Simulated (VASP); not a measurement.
Al4W3C4 (an interface model): single point with PBE+D3(BJ)

Al4W3C4 (an interface model):

```xyz
11
Lattice="1.4602 2.5292 0.0000 -2.9205 0.0000 0.0000 0.0000 0.0000 29.3329" Properties=species:S:1:pos:R:3 pbc="T T T"
C     0.0000    1.6861    6.0000
C     0.0000    1.6861    8.6107
C     0.0000    1.6861   11.3944
C     0.0000    1.6861   14.0899
W     0.0000    0.0000    7.0954
W     0.0000    0.0000   10.0034
W     0.0000    0.0000   12.8865
Al    0.0000    1.6861   16.0406
Al   -1.4602    0.8431   18.3265
Al   -2.9205    0.0000   20.6531
Al    0.0000    1.6861   22.9711
```

The cell was built by a generator and needn't be a form met in nature.

```
Program             : VASP 6.6.1
Task                : single point
Functional          : PBE
Dispersion          : D3(BJ)
Potentials or basis : VASP PAW PBE potentials, release 64 (C, W_sv, Al)
Cutoff              : 520 eV
k mesh              : 15 × 15 × 1
Occupations         : methfessel-paxton, width 0.1 eV
Spin                : no spin polarisation
```

- Largest force: 0.181 eV/Å
- Band gap on the k mesh: none (metal or under the smearing width)
- Dispersion energy per atom: -0.333 eV

Forces on the atoms (eV/Å):
```
C    0.000  0.000 -0.013
C    0.000  0.000  0.025
C    0.000  0.000 -0.009
C    0.000  0.000  0.049
W    0.000  0.000  0.181
W    0.000  0.000  0.023
W    0.000  0.000 -0.063
Al   0.000  0.000 -0.034
Al   0.000  0.000 -0.021
Al   0.000  0.000 -0.051
Al   0.000  0.000 -0.087
```

Levels at points of the mesh, in eV from the Fermi level:
```tsv
k point	band 31	band 32	band 33	band 34	band 35	band 36	band 37	band 38	band 39	band 40
(0.00, 0.00, 0.00)	-1.42	-1.42	-0.02	0.47	0.69	0.69	1.76	2.14	2.14	2.62
```

It took 15 min on 1 thread of Intel(R) Xeon(R) Platinum 8559C (Emerald Rapids), with other jobs on the host, peak memory 0.52 GiB.

Spin-orbit coupling is left out, which matters for the levels of W.
